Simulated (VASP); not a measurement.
# Hf2Pd2Se2Br2O3 (P1) in VASP: settings compared

The runs below take Hf2Pd2Se2Br2O3 through single point, with BLYP, PBE.

Program: VASP 6.6.1. These are calculated values, not measurements. Logs are shortened: lines on timing, memory, paths and dates and some standing lists are left out, and cuts for length are marked.

**1. The cell of the first run**

The typed cell holds 11 atoms: a = 5.833 Å, b = 6.015 Å, c = 7.007 Å, α = 96.26°, β = 102.33°, γ = 95.39°.

**2. Single point, BLYP**

INCAR

```
AGGAC    = 1.0          
AGGAX    = 1.0          
ALDAC    = 0.0          
ALDAX    = 1.0          
ALGO     = Normal         # electronic algorithm
EDIFF    = 1E-7           # SCF threshold, eV
ENCUT    = 520            # plane-wave cutoff, eV
GGA      = B5             # functional
ISIF     = 2              # what is computed and relaxed
ISMEAR   = -1             # smearing method
LASPH    = T              # aspherical terms in the spheres
LCHARG   = F              # write CHGCAR
LREAL    = F              # projectors in reciprocal space
LWAVE    = F              # write WAVECAR
NBANDS   = 53             # bands
NELM     = 100            # most SCF steps
PREC     = Accurate       # precision mode
SIGMA    = 0.05           # smearing width, eV
```

KPOINTS

```
k-points
0
Gamma
  4 4 3
```

POSCAR

```
Hf2Pd2Se2Br2O3
1.0
    5.8329065806     -0.0178972843      0.0020969863
   -0.5471848389      5.9904682183     -0.0006462964
   -1.5019313271     -0.9040025539      6.7844779444
Hf Pd Se Br O
2 2 2 2 3
Direct
    0.7463631763      0.3942015490      0.3520112582
    0.2864308103      0.4546906784      0.5923940046
    0.9063394904      0.1383590399      0.8473636857
    0.2545279087      0.9022462601      0.3572422920
    0.6303502909      0.4025033841      0.9392086727
    0.6250449244      0.7766782048      0.5258476740
    0.8554672939      0.9964713355      0.1533368868
    0.2236086665      0.8124938762      0.8594622970
    0.9608717492      0.2918562886      0.5889548245
    0.4355876787      0.2487234390      0.4142455991
    0.0754180107      0.5817759443      0.3699528054
```

Potentials or basis: VASP PAW PBE potentials, release 64 (Hf_pv, Pd, Se, Br, O).

On the command line:

```bash
cat potpaw_PBE.64/Hf_pv/POTCAR potpaw_PBE.64/Pd/POTCAR potpaw_PBE.64/Se/POTCAR potpaw_PBE.64/Br/POTCAR potpaw_PBE.64/O/POTCAR > POTCAR
mpirun -np 1 vasp_std > vasp.out
```

OUTCAR:

```text
EDIFF = 1E-7
   ENCUT = 520
   GGA = B5
   ISIF = 2
   ISMEAR = -1
   LASPH = T
   LREAL = F
   NELM = 100
   PREC = Accurate

 ion  position               nearest neighbor table
   1  0.746  0.394  0.352-   9 2.04  10 2.09  11 2.11   6 2.71   7 2.83   5 2.83   2 3.21   2 3.49

   2  0.286  0.455  0.592-  11 2.04  10 2.04   9 2.05   6 2.78   8 2.80   5 2.87   1 3.21   4 3.31
                             1 3.49   4 3.51   3 3.66
   3  0.906  0.138  0.847-   9 2.19   7 2.46   5 2.50   8 2.82   6 3.03   2 3.66
   4  0.255  0.902  0.357-  11 2.12  10 2.20   6 2.46   7 2.60   2 3.31   2 3.51
   5  0.630  0.403  0.939-   3 2.50   1 2.83   2 2.87
   6  0.625  0.777  0.526-   4 2.46   1 2.71   2 2.78   3 3.03
   7  0.855  0.996  0.153-   3 2.46   4 2.60   1 2.83
   8  0.224  0.812  0.859-   2 2.80   3 2.82
   9  0.961  0.292  0.589-   1 2.04   2 2.05   3 2.19
  10  0.436  0.249  0.414-   2 2.04   1 2.09   4 2.20
  11  0.075  0.582  0.370-   2 2.04   1 2.11   4 2.12

  LATTYP: Found a triclinic cell.
 ALAT       =    10.8463657518
 B/A-ratio  =     1.2773802471
 C/A-ratio  =     0.6460498801
 COS(alpha) =     0.0047965890
 COS(beta)  =     0.5916805334
 COS(gamma) =     0.7769435975

  Lattice vectors:

 A1 = (  -4.8781600924,   6.9123680565,  -6.7872212271)
 A2 = (  -6.9272762584,  11.9988337209,  -0.0033895791)
 A3 = (   1.5019313271,   0.9040025539,  -6.7844779444)

Analysis of symmetry for initial positions (statically):
=====================================================================
 Subroutine PRICEL returns:
 Original cell was already a primitive cell.

 Routine SETGRP: Setting up the symmetry group for a
 triclinic supercell.

 Subroutine GETGRP returns: Found  1 space group operations
 (whereof  1 operations were pure point group operations)
 out of a pool of  2 trial point group operations.

The static configuration has the point symmetry C_1 .

Analysis of symmetry for dynamics (positions and initial velocities):
=====================================================================
 Subroutine PRICEL returns:
 Original cell was already a primitive cell.

 Routine SETGRP: Setting up the symmetry group for a
 triclinic supercell.

 Subroutine GETGRP returns: Found  1 space group operations
 (whereof  1 operations were pure point group operations)
 out of a pool of  2 trial point group operations.

The dynamic configuration has the point symmetry C_1 .

 Subroutine INISYM returns: Found  1 space group operations
 (whereof  1 operations are pure point group operations),
 and found     1 'primitive' translations

----------------------------------------------------------------------------------------

                                     Primitive cell

  volume of cell :     237.0122

  direct lattice vectors                    reciprocal lattice vectors
     5.832906581 -0.017897284  0.002096986     0.171474788  0.015667271  0.040048271
    -0.547184839  5.990468218 -0.000646296     0.000504312  0.166980337  0.022361056
    -1.501931327 -0.904002554  6.784477944    -0.000052952  0.000011064  0.147385028

  length of vectors
     5.832934415  6.015406980  7.007293294     0.176784983  0.168471672  0.147385038

  position of ions in fractional coordinates (direct lattice)
     0.746363176  0.394201549  0.352011258
     0.286430810  0.454690678  0.592394005
     0.906339490  0.138359040  0.847363686
     0.254527909  0.902246260  0.357242292
     0.630350291  0.402503384  0.939208673
     0.625044924  0.776678205  0.525847674
     0.855467294  0.996471335  0.153336887
     0.223608666  0.812493876  0.859462297
     0.960871749  0.291856289  0.588954824
     0.435587679  0.248723439  0.414245599
     0.075418011  0.581775944  0.369952805

  ion indices of the primitive-cell ions
   primitive index   ion index
                 1           1
                 2           2
                 3           3
                 4           4
                 5           5
                 6           6
                 7           7
                 8           8
                 9           9
                10          10
                11          11

----------------------------------------------------------------------------------------

 KPOINTS: k-points

Automatic generation of k-mesh.
 Grid dimensions read from file:
 generate k-points for:    4    4    3

 Generating k-lattice:

  Cartesian coordinates                     Fractional coordinates (reciprocal lattice)
     0.042868697  0.003916818  0.010012068     0.250000000 -0.000000000 -0.000000000
     0.000126078  0.041745084  0.005590264    -0.000000000  0.250000000  0.000000000
    -0.000017651  0.000003688  0.049128343     0.000000000 -0.000000000  0.333333333

  Length of vectors
     0.044196246  0.042117918  0.049128346

  Shift w.r.t. Gamma in fractional coordinates (k-lattice)
     0.000000000  0.000000000  0.000000000

 Subroutine IBZKPT returns following result:
 ===========================================

 Found     26 irreducible k-points:

 Following reciprocal coordinates:
            Coordinates               Weight
  0.000000  0.000000  0.000000      1.000000
  0.250000  0.000000  0.000000      2.000000
  0.500000  0.000000  0.000000      1.000000
 -0.000000  0.250000  0.000000      2.000000
  0.250000  0.250000  0.000000      2.000000
  0.500000  0.250000 -0.000000      2.000000
[... 16 lines left out ...]
  0.000000 -0.250000  0.333333      2.000000
  0.250000 -0.250000  0.333333      2.000000
 [... further k-points ...]
   k-points           NKPTS =     26   k-points in BZ     NKDIM =     26   number of bands    NBANDS=     53
   number of dos      NEDOS =    301   number of ions     NIONS =     11
   total plane-waves  NPLWV = 124416
   dimension x,y,z NGX =    48 NGY =   48 NGZ =   54
   dimension x,y,z NGXF=    96 NGYF=   96 NGZF=  108
   ions per type =               2   2   2   2   3
   NGX,Y,Z   is equivalent  to a cutoff of  13.68, 13.27, 12.81 a.u.
   NGXF,Y,Z  is equivalent  to a cutoff of  27.36, 26.53, 25.62 a.u.
 SYSTEM =  unknown system
   PREC   = accura    normal or accurate (medium, high low for compatibility)
   ISTART =      0    job   : 0-new  1-cont  2-samecut
   ICHARG =      2    charge: 1-file 2-atom 10-const
   ISPIN  =      1    spin polarized calculation?
   LNONCOLLINEAR =      F non collinear calculations
   LSORBIT =      F    spin-orbit coupling
   LASPH  =      T    aspherical Exc in radial PAW
   ENCUT  =  520.0 eV  38.22 Ry    6.18 a.u.  10.85 11.18 13.03*2*pi/ulx,y,z
   NELM   =    100;   NELMIN=  2; NELMDL= -5     # of ELM steps
   EDIFF  = 0.1E-06   stopping-criterion for ELM
   LREAL  =      F    real-space projection
   EDIFFG = 0.1E-05   stopping-criterion for IOM
   NSW    =      0    number of steps for IOM
   IBRION =     -1    ionic relax: 0-MD 1-quasi-New 2-CG
   NFREE  =      0    steps in history (QN), initial steepest desc. (CG)
   ISIF   =      2    stress and relaxation
   ISYM   =      2    0-nonsym 1-usesym 2-fastsym
   POTIM  = 0.5000    time-step for ionic-motion
   TEBEG  =    0.0;   TEEND  =   0.0 temperature during run
   PSTRESS=    0.0 pullay stress
   NELECT =      84.0000    total number of electrons
   NUPDOWN=      -1.0000    fix difference up-down
   EMIN   =  10.00;   EMAX   =-10.00  energy-range for DOS
   EFERMI =   0.00;   METHOD = LEGACY
   ISMEAR =    -1;   SIGMA  =   0.05  broadening in eV -4-tet -1-fermi 0-gaus
   EFERMI_NEDOS =   21; number of points for ismear=-14 and -15
   IALGO  =     38    algorithm
   IMIX   =      4    mixing-type and parameters
     AMIX     =   0.40;   BMIX     =  1.00
     AMIX_MAG =   1.60;   BMIX_MAG =  1.00
  volume/ion in A,a.u.               =      21.55       145.40
  Fermi-wavevector in a.u.,A,eV,Ry     =   1.158540  2.189323 18.261943  1.342215
  Thomas-Fermi vector in A             =   2.295141
   LORBIT       =      0    0 simple, 1 ext, 2 COOP (PROOUT), +10 PAW based schemes
   GGA     = B5    functional components
   LHFCALC =     F    Hartree Fock is set to
   AEXX    =    0.0000 exact exchange contribution
   IVDW    =     0    specifies the selected vdW correction
   LEPSILON=     F    determine dielectric tensor
   LRPA    =     F    only Hartree local field effects (RPA)
 non-spin polarized calculation
  energy-cutoff  :      520.00
  volume of cell :      237.01
 maximum number of plane-waves:      6399
 NGX is ok and might be reduce to    48
   NGX = 21   NGY = 23   NGZ = 27

 number of electron      83.9999999 magnetization

 Free energy of the ion-electron system (eV)
  ---------------------------------------------------
  ext. energy  EPLUGINS =         0.00000000
  ---------------------------------------------------
  free energy    TOTEN  =       -65.95216040 eV

  energy without entropy =      -65.94322723  energy(sigma->0) =      -65.94769381

 E-fermi :   3.1195     XC(G=0):  -8.9694

 val. band max:        2.9968919295   @ k =   0.5000   0.0000   0.0000
 cond. band min:       3.1718879884   @ k =   0.5000   0.5000   0.0000
 fundamental gap:      0.1749960589
 Fermi energy:         3.1194896640

 k-point     1 :       0.0000    0.0000    0.0000
  band No.  band energies     occupation
      1     -28.4127      2.00000
      2     -28.2626      2.00000
      3     -28.2381      2.00000
      4     -28.1266      2.00000
      5     -28.0995      2.00000
      6     -27.9919      2.00000
[... 45 lines left out ...]
     52       7.3226      0.00000
     53       8.1815      0.00000

 k-point     2 :       0.2500    0.0000    0.0000
  band No.  band energies     occupation
      1     -28.4015      2.00000
      2     -28.2709      2.00000
      3     -28.2395      2.00000
      4     -28.1262      2.00000
      5     -28.0878      2.00000
      6     -28.0066      2.00000
[... 45 lines left out ...]
     52       7.4348      0.00000
     53       8.1209      0.00000

 k-point     3 :       0.5000    0.0000    0.0000
  band No.  band energies     occupation
      1     -28.3874      2.00000
      2     -28.2846      2.00000
      3     -28.2385      2.00000
      4     -28.1277      2.00000
      5     -28.0632      2.00000
      6     -28.0321      2.00000
[... 45 lines left out ...]
     52       7.7955      0.00000
     53       7.9766      0.00000
[... 1065 lines left out ...]
 k-point    23 :       0.0000   -0.2500    0.3333
  band No.  band energies     occupation
      1     -28.4125      2.00000
      2     -28.2626      2.00000
      3     -28.2383      2.00000
      4     -28.1265      2.00000
      5     -28.0997      2.00000
      6     -27.9920      2.00000
[... 45 lines left out ...]
     52       7.5577      0.00000
     53       7.9961      0.00000

 k-point    24 :       0.2500   -0.2500    0.3333
  band No.  band energies     occupation
      1     -28.4013      2.00000
      2     -28.2708      2.00000
      3     -28.2396      2.00000
      4     -28.1263      2.00000
      5     -28.0880      2.00000
      6     -28.0066      2.00000
[... 45 lines left out ...]
     52       7.8345      0.00000
     53       8.0715      0.00000

 [... further k-points ...]
[... 5 lines left out ...]
  --------------------------------------------------------------------------------------
  -------------------------------------------------------------------------------------
  Total       -0.6263428     -0.3635050     -0.3830863     -0.1568297      0.0030996     -0.0267497
  in kB       -4.2340112     -2.4572550     -2.5896225     -1.0601521      0.0209527     -0.1808254
  external PRESSURE =      -3.0936296 kB  Pullay stress =       0.0000000 kB

 VOLUME and BASIS-vectors are now :
 -----------------------------------------------------------------------------
  energy-cutoff  :      520.00
  volume of cell :      237.01
      direct lattice vectors                 reciprocal lattice vectors
     5.832906581 -0.017897284  0.002096986     0.171474788  0.015667271  0.040048271
    -0.547184839  5.990468218 -0.000646296     0.000504312  0.166980337  0.022361056
    -1.501931327 -0.904002554  6.784477944    -0.000052952  0.000011064  0.147385028

 POSITION                                       TOTAL-FORCE (eV/Angst)
 -----------------------------------------------------------------------------------
      3.60907      2.02987      2.38952         0.057136     -0.031489      0.108259
      0.53219      2.18316      4.01939        -0.076711     -0.028815     -0.118406
      3.93820      0.04660      5.75073         0.024972     -0.007388     -0.037271
      0.45439      5.07737      2.42365        -0.011515      0.016807     -0.010418
      2.04590      1.55086      6.37310        -0.026678      0.016003      0.006278
      2.43106      4.16611      3.56841         0.016655     -0.024890      0.011466
      4.21431      5.81540      1.04146        -0.019299      0.006683      0.022854
     -0.43115      4.08626      5.83095         0.007754     -0.017977     -0.006861
      4.56041      1.19874      3.99758         0.039056      0.080795     -0.069462
      1.78248      1.10769      2.81119         0.034238      0.097561      0.031654
     -0.43408      3.14932      2.50972        -0.045609     -0.107290      0.061906
 -----------------------------------------------------------------------------------
    total drift:                                0.000159     -0.001239     -0.001103

  FREE ENERGIE OF THE ION-ELECTRON SYSTEM (eV)
  ---------------------------------------------------
  free  energy   TOTEN  =       -65.9521603950 eV

  energy  without entropy=      -65.9432272262  energy(sigma->0) =      -65.94769381
```

It took 13 min on 1 thread of AMD EPYC 7R43 (Zen 3), shared host; peak memory 0.49 GiB.

What came out:

```
Free energy            : -65.9522 eV
Pressure               : -0.3 GPa
Largest force          : 0.144 eV/Å
Band gap on the k mesh : 0.17 eV (least direct gap 0.28 eV)
```

Forces on the atoms (eV/Å):
```
Hf   0.057 -0.031  0.108
Hf  -0.077 -0.029 -0.118
Pd   0.025 -0.007 -0.037
Pd  -0.012  0.017 -0.010
Se  -0.027  0.016  0.006
Se   0.017 -0.025  0.011
Br  -0.019  0.007  0.023
Br   0.008 -0.018 -0.007
O    0.039  0.081 -0.069
O    0.034  0.098  0.032
O   -0.046 -0.107  0.062
```

Caveat: the PAW data sets were made with another functional, which shifts forces and pressure a little; spin-orbit coupling is left out, which moves the levels of the heavy elements; an odd mesh through Γ misses points on the zone boundary, where band edges can lie.

[end of part 1 of 2]
